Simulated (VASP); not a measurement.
# Mo2Se3S: band structure with PBEsol

Mo2Se3S:

```
CELL_PARAMETERS angstrom
3.23708 0.00000 0.00000
-1.61854 2.80339 0.00000
0.00000 0.00000 12.97407
ATOMIC_POSITIONS crystal
Mo 0.66667 0.33333 0.24560
Mo 0.33333 0.66667 0.74977
Se 0.66667 0.33333 0.62046
Se 0.33333 0.66667 0.37599
Se 0.66667 0.33333 0.87927
S 0.33333 0.66667 0.12892
```

The cell comes from a database or a generator and needn't be the stable form of this composition.

| Property | Result |
| --- | --- |
| Program | VASP 6.6.1 |
| Task | band structure |
| Functional | PBEsol |
| Potentials or basis | VASP PAW PBE potentials, release 64 (Mo_sv, Se, S) |
| Cutoff | 520 eV |
| k mesh | 9 × 9 × 2 |
| Occupations | gaussian, width 0.02 eV |
| Spin | no spin polarisation |
| Further INCAR settings | ALGO = Fast; EDIFF = 1e-07 |

The pressure is 0.0 GPa, the largest force is 0.017 eV/Å and the band gap on the k mesh is 0.95 eV, indirect (least direct gap 1.25 eV). The band gap along the path is 0.85 eV, indirect (least direct gap 1.25 eV).

Forces on the atoms (eV/Å):
```
Mo   0.000  0.000 -0.017
Mo   0.000  0.000  0.011
Se   0.000  0.000  0.012
Se   0.000  0.000 -0.016
Se   0.000  0.000  0.006
S    0.000  0.000  0.004
```

Levels at the corners of the path, in eV from the valence-band top:
| point | band 24 | band 25 | band 26 | band 27 | band 28 | band 29 |
| --- | --- | --- | --- | --- | --- | --- |
| Γ | -1.25 | -0.90 | 0.00 | 2.28 | 2.28 | 2.63 |
| M | -1.25 | -1.05 | -0.75 | 1.55 | 1.87 | 1.90 |
| M | -1.25 | -1.05 | -0.75 | 1.55 | 1.87 | 1.90 |
| K | -2.41 | -0.62 | -0.24 | 1.00 | 1.43 | 1.76 |
| K | -2.41 | -0.62 | -0.24 | 1.00 | 1.43 | 1.76 |
| Γ | -1.25 | -0.90 | 0.00 | 2.28 | 2.28 | 2.63 |
| Γ | -1.25 | -0.90 | 0.00 | 2.28 | 2.28 | 2.63 |
| A | -1.30 | -0.34 | -0.13 | 2.28 | 2.28 | 2.63 |
| A | -1.30 | -0.34 | -0.13 | 2.28 | 2.28 | 2.63 |
| L | -1.23 | -1.06 | -0.77 | 1.55 | 1.86 | 1.99 |
| L | -1.23 | -1.06 | -0.77 | 1.55 | 1.86 | 1.99 |
| H | -2.53 | -0.61 | -0.28 | 1.00 | 1.44 | 2.13 |
| H | -2.53 | -0.61 | -0.28 | 1.00 | 1.44 | 2.13 |
| A | -1.30 | -0.34 | -0.13 | 2.28 | 2.28 | 2.63 |
| L | -1.23 | -1.06 | -0.77 | 1.55 | 1.86 | 1.99 |
| M | -1.25 | -1.05 | -0.75 | 1.55 | 1.87 | 1.90 |
| K | -2.41 | -0.62 | -0.24 | 1.00 | 1.43 | 1.76 |
| H | -2.53 | -0.61 | -0.28 | 1.00 | 1.44 | 2.13 |

Wall time 4.3 min on 2 MPI ranks on Intel(R) Xeon(R) Platinum 8175M CPU @ 2.50GHz (Skylake/Cascade Lake), on a shared host, peak memory 0.31 GiB a rank.

Caveat: the PAW data sets were made with another functional, which shifts forces and pressure a little; the mesh misses the band edges, which the band path finds closer together; this functional lacks dispersion, which binds the layers, so the pressure and a relaxed spacing across them are unreliable.
